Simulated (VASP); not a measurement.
YbPPt (space group P-6m2): computed properties

Method: PBEsol GGA, VASP's PBE PAW potentials (set 64) (plane waves; VASP).

For YbPPt, the space group is P-6m2 (187) and the cell is a = b = 4.0108 Å, c = 4.0392 Å, α = β = 90.00°, γ = 120.00°. The volume per atom is 18.76 Å³/atom. The band gap (over mesh and band path) is none (metal, semimetal or under 0.01 eV). The band gap with spin-orbit coupling is none (metallic) and the density is 11.78 g/cm³.

```
CELL_PARAMETERS angstrom
      4.01076     0.00000     0.00000
     -2.00538     3.47342     0.00000
      0.00000     0.00000     4.03920
ATOMIC_POSITIONS crystal
  Yb 0.00000 0.00000 0.00000
  P  0.66667 0.33333 0.50000
  Pt 0.33333 0.66667 0.50000
```

Yb is held divalent, with a full 4f shell frozen in the core of its potential, so 4f levels near the Fermi energy are missing, as are the other valence (trivalent Yb) and the 4f magnetism that would come with it. Unless said otherwise, spin-orbit coupling is left out, though it shifts the bands of the heavy elements here.

The structure comes from a computed database's YbPPt entry (P-6m2); how it stands against other phases isn't given here. It was relaxed first. Symmetry was kept, so distortions that lower it aren't found. The electron count is odd and the run is not spin-polarised, which forces a metal.
